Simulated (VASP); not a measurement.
Method: PBE GGA, VASP's PBE PAW potentials (set 64) (plane waves; VASP).

Input for VASP

### INCAR
```
SYSTEM = C36Si35
PREC = Normal
ENCUT = 400
EDIFF = 1E-5
NELM = 100
ALGO = Fast
LREAL = Auto
LASPH = .TRUE.
ISMEAR = 0
SIGMA = 0.05
GGA = PE
LWAVE = .TRUE.
LCHARG = .FALSE.
NELMIN = 4
ISYM = 0
NELECT = 286.0
IBRION = 2
ISIF = 2
NSW = 60
EDIFFG = -0.03
```

POSCAR:
```
C36Si35
1
    4.6409808259    -8.0384148410     0.0000000000
    4.6409808259     8.0384148410     0.0000000000
    0.0000000000     0.0000000000    10.1276834097
Si C
35 36
Direct
  0.0000000000   0.0000000000   0.0000000000
  0.9986750000   0.9935190000   0.5028560000
  0.2200850000   0.1094860000   0.7476040000
  0.1122240000   0.2220930000   0.2523140000
  0.0000000000   0.3333330000   0.0000000000
  0.0001120000   0.3317480000   0.4965490000
  0.2230820000   0.4445960000   0.7455800000
  0.1111110000   0.5555560000   0.2501800000
  0.0000000000   0.6666670000   0.0000000000
  0.0000000000   0.6666670000   0.5000000000
  0.2222220000   0.7777780000   0.7501800000
  0.1111110000   0.8888890000   0.2501800000
  0.3333330000   0.0000000000   0.0000000000
  0.3302200000   0.9970740000   0.5002590000
  0.5555560000   0.1111110000   0.7501800000
  0.4475130000   0.2288710000   0.2499970000
  0.3333330000   0.3333330000   0.0000000000
  0.5599170000   0.4495750000   0.7540550000
  0.4407220000   0.5552200000   0.2473410000
  0.3333330000   0.6666670000   0.0000000000
  0.3382410000   0.6709830000   0.4989270000
  0.5555560000   0.7777780000   0.7501800000
  0.4444440000   0.8888890000   0.2501800000
  0.6666670000   0.0000000000   0.0000000000
  0.6666670000   0.0000000000   0.5000000000
  0.8888890000   0.1111110000   0.7501800000
  0.7777780000   0.2222220000   0.2501800000
  0.6666670000   0.3333330000   0.0000000000
  0.6704650000   0.3402420000   0.4953440000
  0.8888890000   0.4444440000   0.7501800000
  0.7777780000   0.5555560000   0.2501800000
  0.6666670000   0.6666670000   0.0000000000
  0.6722270000   0.6716700000   0.5003710000
  0.8888890000   0.7777780000   0.7501800000
  0.7777780000   0.8888890000   0.2501800000
  0.0000000000   0.0000000000   0.8121600000
  0.0000000000   0.0000000000   0.3121600000
  0.2158890000   0.1078640000   0.5628170000
  0.1111110000   0.2222220000   0.0632900000
  0.0000000000   0.3333330000   0.8121600000
  0.0000000000   0.3333330000   0.3121600000
  0.2258780000   0.4457540000   0.5672040000
  0.1111110000   0.5555560000   0.0632900000
  0.0000000000   0.6666670000   0.8121600000
  0.0000000000   0.6666670000   0.3121600000
  0.2222220000   0.7777780000   0.5632900000
  0.1111110000   0.8888890000   0.0632900000
  0.3333330000   0.0000000000   0.8121600000
  0.3333330000   0.0000000000   0.3121600000
  0.5555560000   0.1111110000   0.5632900000
  0.4444440000   0.2222220000   0.0632900000
  0.3324580000   0.3296280000   0.8096660000
  0.3273980000   0.3287610000   0.3157480000
  0.5506570000   0.4441300000   0.5625610000
  0.4444440000   0.5555560000   0.0632900000
  0.3333330000   0.6666670000   0.8121600000
  0.3333330000   0.6666670000   0.3121600000
  0.5555560000   0.7777780000   0.5632900000
  0.4444440000   0.8888890000   0.0632900000
  0.6666670000   0.0000000000   0.8121600000
  0.6666670000   0.0000000000   0.3121600000
  0.8888890000   0.1111110000   0.5632900000
  0.7777780000   0.2222220000   0.0632900000
  0.6666670000   0.3333330000   0.8121600000
  0.6666670000   0.3333330000   0.3121600000
  0.8888890000   0.4444440000   0.5632900000
  0.7777780000   0.5555560000   0.0632900000
  0.6666670000   0.6666670000   0.8121600000
  0.6666670000   0.6666670000   0.3121600000
  0.8888890000   0.7777780000   0.5632900000
  0.7777780000   0.8888890000   0.0632900000
```

### KPOINTS
```
Automatic
0
Gamma
1 1 1
```

POTCAR, in this order: Si C (PBE.64 set). Program: vasp_gam.

Output

**OSZICAR**
```
...
DAV:   1    -0.504020888384E+03   -0.30502E-02   -0.82366E-01   416   0.193E+00    0.315E-01
RMM:   2    -0.504042206127E+03   -0.21318E-01   -0.19000E-02   361   0.262E-01    0.193E+00
RMM:   3    -0.504020289450E+03    0.21917E-01   -0.51078E-03   365   0.131E-01    0.198E-01
RMM:   4    -0.504021808874E+03   -0.15194E-02   -0.15359E-03   371   0.695E-02    0.423E-01
RMM:   5    -0.504020791604E+03    0.10173E-02   -0.64129E-04   363   0.442E-02    0.765E-02
RMM:   6    -0.504020815650E+03   -0.24046E-04   -0.35341E-04   362   0.320E-02    0.597E-02
RMM:   7    -0.504020801598E+03    0.14051E-04   -0.72995E-05   304   0.153E-02    0.309E-02
RMM:   8    -0.504020798638E+03    0.29600E-05   -0.16858E-05   225   0.736E-03
   7 F= -.50402080E+03 E0= -.50399143E+03  d E =-.158416E+00
       N       E                     dE             d eps       ncg     rms          rms(c)
DAV:   1    -0.504069533438E+03   -0.48732E-01   -0.13524E+01   384   0.827E+00    0.122E+00
RMM:   2    -0.504220834536E+03   -0.15130E+00   -0.28148E-01   360   0.109E+00    0.325E+00
RMM:   3    -0.504073591001E+03    0.14724E+00   -0.56772E-02   363   0.472E-01    0.909E-01
RMM:   4    -0.504084018805E+03   -0.10428E-01   -0.21733E-02   372   0.249E-01    0.158E+00
RMM:   5    -0.504065664565E+03    0.18354E-01   -0.10637E-02   364   0.169E-01    0.266E-01
RMM:   6    -0.504065678375E+03   -0.13809E-04   -0.98832E-03   367   0.155E-01    0.254E-01
RMM:   7    -0.504066838343E+03   -0.11600E-02   -0.37161E-03   364   0.891E-02    0.452E-01
RMM:   8    -0.504065619059E+03    0.12193E-02   -0.63194E-04   361   0.462E-02    0.193E-01
RMM:   9    -0.504065367216E+03    0.25184E-03   -0.38893E-04   357   0.276E-02    0.191E-01
RMM:  10    -0.504065181511E+03    0.18571E-03   -0.44398E-04   360   0.255E-02    0.469E-02
RMM:  11    -0.504065174734E+03    0.67767E-05   -0.10772E-04   288   0.143E-02    0.269E-02
RMM:  12    -0.504065160654E+03    0.14080E-04   -0.17691E-05   227   0.668E-03    0.501E-03
RMM:  13    -0.504065161466E+03   -0.81155E-06   -0.41010E-06   211   0.343E-03
   8 F= -.50406516E+03 E0= -.50403574E+03  d E =-.443628E-01
       N       E                     dE             d eps       ncg     rms          rms(c)
DAV:   1    -0.504066037255E+03   -0.87660E-03   -0.19114E-01   400   0.984E-01    0.140E-01
RMM:   2    -0.504068960653E+03   -0.29234E-02   -0.37351E-03   360   0.128E-01    0.767E-01
RMM:   3    -0.504065928212E+03    0.30324E-02   -0.81435E-04   363   0.594E-02    0.758E-02
RMM:   4    -0.504066113030E+03   -0.18482E-03   -0.28299E-04   360   0.330E-02    0.149E-01
RMM:   5    -0.504066019711E+03    0.93320E-04   -0.95937E-05   326   0.169E-02    0.700E-02
RMM:   6    -0.504065994526E+03    0.25185E-04   -0.72340E-05   299   0.132E-02    0.237E-02
RMM:   7    -0.504065989335E+03    0.51904E-05   -0.15593E-05   221   0.751E-03
   9 F= -.50406599E+03 E0= -.50403660E+03  d E =-.451907E-01
       N       E                     dE             d eps       ncg     rms          rms(c)
DAV:   1    -0.504078698709E+03   -0.12704E-01   -0.23236E+00   376   0.368E+00    0.768E-01
RMM:   2    -0.504209544404E+03   -0.13085E+00   -0.95693E-02   360   0.559E-01    0.366E+00
RMM:   3    -0.504075317010E+03    0.13423E+00   -0.29256E-02   362   0.304E-01    0.427E-01
RMM:   4    -0.504080552081E+03   -0.52351E-02   -0.80143E-03   374   0.155E-01    0.801E-01
RMM:   5    -0.504077256451E+03    0.32956E-02   -0.30662E-03   365   0.952E-02    0.235E-01
RMM:   6    -0.504077090183E+03    0.16627E-03   -0.13283E-03   362   0.651E-02    0.966E-02
RMM:   7    -0.504077065970E+03    0.24213E-04   -0.40140E-04   369   0.378E-02    0.100E-01
RMM:   8    -0.504077047714E+03    0.18256E-04   -0.15021E-04   343   0.197E-02    0.743E-02
RMM:   9    -0.504077018669E+03    0.29045E-04   -0.29013E-05   244   0.106E-02    0.796E-03
RMM:  10    -0.504077019905E+03   -0.12356E-05   -0.74757E-06   219   0.534E-03
  10 F= -.50407702E+03 E0= -.50404801E+03  d E =-.110306E-01
       N       E                     dE             d eps       ncg     rms          rms(c)
DAV:   1    -0.504077143374E+03   -0.12470E-03   -0.19849E-02   416   0.341E-01    0.723E-02
RMM:   2    -0.504078562198E+03   -0.14188E-02   -0.86243E-04   360   0.529E-02    0.524E-01
RMM:   3    -0.504077068533E+03    0.14937E-02   -0.29340E-04   360   0.311E-02    0.307E-02
RMM:   4    -0.504077137724E+03   -0.69191E-04   -0.71169E-05   299   0.167E-02    0.479E-02
RMM:   5    -0.504077131921E+03    0.58024E-05   -0.17151E-05   227   0.754E-03
  11 F= -.50407713E+03 E0= -.50404807E+03  d E =-.111426E-01
       N       E                     dE             d eps       ncg     rms          rms(c)
DAV:   1    -0.504079696619E+03   -0.25589E-02   -0.66489E-01   372   0.201E+00    0.229E-01
RMM:   2    -0.504080880788E+03   -0.11842E-02   -0.12685E-02   360   0.261E-01    0.462E-01
RMM:   3    -0.504080363293E+03    0.51750E-03   -0.29208E-03   377   0.105E-01    0.290E-01
RMM:   4    -0.504079745053E+03    0.61824E-03   -0.80830E-04   364   0.553E-02    0.601E-02
RMM:   5    -0.504079905026E+03   -0.15997E-03   -0.52380E-04   363   0.386E-02    0.195E-01
RMM:   6    -0.504079725774E+03    0.17925E-03   -0.15162E-04   358   0.220E-02    0.477E-02
RMM:   7    -0.504079720958E+03    0.48157E-05   -0.26744E-05   234   0.113E-02
  12 F= -.50407972E+03 E0= -.50405099E+03  d E =-.258904E-02
       N       E                     dE             d eps       ncg     rms          rms(c)
DAV:   1    -0.504079857484E+03   -0.13171E-03   -0.22541E-02   400   0.371E-01    0.405E-02
RMM:   2    -0.504079887563E+03   -0.30080E-04   -0.38912E-04   360   0.450E-02    0.744E-02
RMM:   3    -0.504079881096E+03    0.64676E-05   -0.96651E-05   339   0.184E-02    0.575E-02
RMM:   4    -0.504079858587E+03    0.22509E-04   -0.23859E-05   227   0.945E-03    0.109E-02
RMM:   5    -0.504079857686E+03    0.90111E-06   -0.11904E-05   218   0.620E-03
  13 F= -.50407986E+03 E0= -.50405108E+03  d E =-.272576E-02
       N       E                     dE             d eps       ncg     rms          rms(c)
DAV:   1    -0.504080881759E+03   -0.10232E-02   -0.14476E-01   376   0.921E-01    0.153E-01
RMM:   2    -0.504086040301E+03   -0.51585E-02   -0.40050E-03   360   0.123E-01    0.977E-01
RMM:   3    -0.504080663611E+03    0.53767E-02   -0.12540E-03   366   0.645E-02    0.691E-02
RMM:   4    -0.504081019222E+03   -0.35561E-03   -0.31618E-04   362   0.350E-02    0.186E-01
RMM:   5    -0.504080846477E+03    0.17274E-03   -0.10559E-04   331   0.183E-02    0.402E-02
RMM:   6    -0.504080844839E+03    0.16378E-05   -0.48910E-05   293   0.130E-02
  14 F= -.50408084E+03 E0= -.50405202E+03  d E =-.987154E-03
       N       E                     dE             d eps       ncg     rms          rms(c)
DAV:   1    -0.504080873371E+03   -0.26894E-04   -0.63267E-03   400   0.192E-01    0.311E-02
RMM:   2    -0.504081066364E+03   -0.19299E-03   -0.16109E-04   360   0.254E-02    0.195E-01
RMM:   3    -0.504080866801E+03    0.19956E-03   -0.51403E-05   276   0.132E-02    0.149E-02
RMM:   4    -0.504080874902E+03   -0.81003E-05   -0.10968E-05   217   0.709E-03
  15 F= -.50408087E+03 E0= -.50405209E+03  d E =-.101722E-02
       N       E                     dE             d eps       ncg     rms          rms(c)
DAV:   1    -0.504081440426E+03   -0.57362E-03   -0.91185E-02   360   0.719E-01    0.149E-01
RMM:   2    -0.504087757507E+03   -0.63171E-02   -0.37673E-03   360   0.109E-01    0.110E+00
RMM:   3    -0.504081141344E+03    0.66162E-02   -0.13396E-03   363   0.647E-02    0.728E-02
RMM:   4    -0.504081549957E+03   -0.40861E-03   -0.33665E-04   367   0.342E-02    0.166E-01
RMM:   5    -0.504081413424E+03    0.13653E-03   -0.89519E-05   321   0.175E-02    0.368E-02
RMM:   6    -0.504081412926E+03    0.49793E-06   -0.47348E-05   282   0.126E-02
  16 F= -.50408141E+03 E0= -.50405258E+03  d E =-.538025E-03
```

### OUTCAR
```
------------------------ aborting loop because EDIFF is reached ----------------------------------------
  FORCE on cell =-STRESS in cart. coord.  units (eV):
  Direction    XX          YY          ZZ          XY          YZ          ZX
  --------------------------------------------------------------------------------------
  Total       28.3505077     28.4756562     15.5019430      0.0410429     -0.0149512     -0.0052777
  in kB       60.1106080     60.3759561     32.8682375      0.0870218     -0.0317004     -0.0111901
  external PRESSURE =      51.1182672 kB  Pullay stress =       0.0000000 kB
  volume of cell :      755.65
      direct lattice vectors                 reciprocal lattice vectors
     4.640980826 -8.038414841  0.000000000     0.107735847 -0.062201318  0.000000000
     4.640980826  8.038414841  0.000000000     0.107735847  0.062201318  0.000000000
     0.000000000  0.000000000 10.127683410     0.000000000  0.000000000  0.098739263
  FREE ENERGIE OF THE ION-ELECTRON SYSTEM (eV)
  ---------------------------------------------------
  free  energy   TOTEN  =      -504.0814129264 eV

  energy  without entropy=     -504.0237374458  energy(sigma->0) =     -504.05257519

 reached required accuracy - stopping structural energy minimisation
```
(Selected blocks of OUTCAR.)

File CONTCAR:
```
C36Si35
   1.00000000000000
     4.6409808258999998   -8.0384148409999998    0.0000000000000000
     4.6409808258999998    8.0384148409999998    0.0000000000000000
     0.0000000000000000    0.0000000000000000   10.1276834096999995
  Si              C
    35    36
Direct
     0.9989160184951750    0.0002633443262313    0.0003274935201754
     0.0024998909049981    0.0028576115069697    0.4995164842094578
     0.2213742270593096    0.1094984157869049    0.7504551703296160
     0.1173691054102449    0.2253539750393388    0.2507263320736604
     0.9990604614917152    0.3321137056767889    0.0003100661509727
     0.0027265820886451    0.3330472574512219    0.4994719092721139
     0.2215695877717370    0.4452698915747553    0.7504097284683318
     0.1114770565891988    0.5552560300731457    0.2511505467439652
     0.0000060809335733    0.6666918122751563    0.9997017092763469
     0.0000379828477215    0.6667149778234852    0.5001580555612472
     0.2228209605524085    0.7781384321316605    0.7489473264538123
     0.1113985605384732    0.8896419047810260    0.2511352895552961
     0.3345942853982546    0.0003578951478297    0.0003206585967019
     0.3336190459869161    0.0030178118634875    0.4994874065621480
     0.5552839161055251    0.1115531812776610    0.7510784756988123
     0.4411910852827904    0.2254722638013308    0.2507212738269068
     0.3332348896847753    0.3332990884999192    0.0033857809381323
     0.5570888752690063    0.4452998421306367    0.7504102380494200
     0.4411501447623591    0.5491789089541651    0.2507169927518000
     0.3346687388442894    0.6677075902757896    0.0003118821070830
     0.3337203293032384    0.6641820331511764    0.4994817627385661
     0.5553432821591622    0.7773405398777511    0.7510808268617778
     0.4439721341944911    0.8887795871255827    0.2513411966853572
     0.6666732037108659    0.0001198746818744    0.0006628340067342
     0.6666643407853556    0.0001866536132022    0.5008440519590476
     0.8895102153303235    0.1114521936037857    0.7510753088836082
     0.7779678345836298    0.2227741057505042    0.2513449310242780
     0.6663957274552897    0.3321930055640410    0.0003444433978660
     0.6637017360901583    0.3331874440783936    0.4995073984739885
     0.8886997835389079    0.4439465303046095    0.7489634041036599
     0.7769973871016234    0.5553264070070335    0.2511464428696860
     0.6663357087539582    0.6677525173029265    0.0003398557735162
     0.6636522826970390    0.6640979831953056    0.4995271788662438
     0.8886187709862441    0.7780550889120484    0.7489919194399240
     0.7778459034967005    0.8887751507155054    0.2513557506184352
     0.9983399172867857    0.9990114247811896    0.8140739616211780
     0.9999465493667398    0.0004159269413487    0.3119853067540909
     0.2081897121974767    0.0832728846664189    0.5710070616582537
     0.1077172271878753    0.2205125060037261    0.0595964710432071
     0.9985156230818991    0.3327580989550106    0.8140206195468991
     0.0001102822800293    0.3330193331743687    0.3119837638903831
     0.2085741837298850    0.4583354462311566    0.5709149092518931
     0.1111996570367593    0.5555671375177142    0.0613065295204887
     0.0000665490386198    0.6667312527014742    0.8116153236458884
     0.9999585479582265    0.6667521277773674    0.3122023909594460
     0.2234905429940796    0.7784935266583856    0.5600144526689554
     0.1111143104495728    0.8890049263694195    0.0613053926799221
     0.3340009043002895    0.9990984956527015    0.8140366082880398
     0.3335911890192959    0.0005206143434539    0.3119833078256911
     0.5555455478223784    0.1112356101079634    0.5617219925644005
     0.4460724456179042    0.2206354003910729    0.0596134558768005
     0.3332737646761205    0.3332807454179975    0.8131158872761030
     0.3332187395655350    0.3333148950635069    0.2925248108173374
     0.5831683595884457    0.4584021624563144    0.5710188230284037
     0.4460456101484381    0.5588199312423896    0.0595965466772222
     0.3340473716559963    0.6683612659319297    0.8140026352089219
     0.3337184525643674    0.6666704311932784    0.3119736525237657
     0.5556238606519639    0.7780284802760521    0.5617511328731667
     0.4451534979157559    0.8893409746132966    0.0625521407056141
     0.6667271758794425    0.0001552135172779    0.8128268602915297
     0.6666423038833676    0.0001521071864356    0.3134284714635819
     0.8888525167027999    0.1111640403317134    0.5617422938161040
     0.7774745326087574    0.2216394604739559    0.0625382402003539
     0.6676887086329844    0.3328431473541811    0.8140584707180812
     0.6661278748300979    0.3331154926934795    0.3119994518080280
     0.8883421925340463    0.4432356810090241    0.5600071298516653
     0.7777202565478606    0.5556922558343652    0.0613225249731868
     0.6676258789432408    0.6683403780978462    0.8140618465262697
     0.6661257465919201    0.6666850356557618    0.3119797283822289
     0.8882026190912163    0.7783736457943401    0.5600400110590497
     0.7773662114156952    0.8893338883028221    0.0625906681551810
```

At this cut-off the stress carries a Pulay error, which pulls relaxed volumes low. The cell is charged, with a uniform compensating background. The supercell is sampled at Γ alone, which is coarse: total energies, pressure and levels can be off, energies of defects by several tenths of an eV.

The cell is a supercell with a defect, built from SiC (4h): vac_Si, charge -2. The run is not spin-polarised, so no state with unpaired spins was tried.
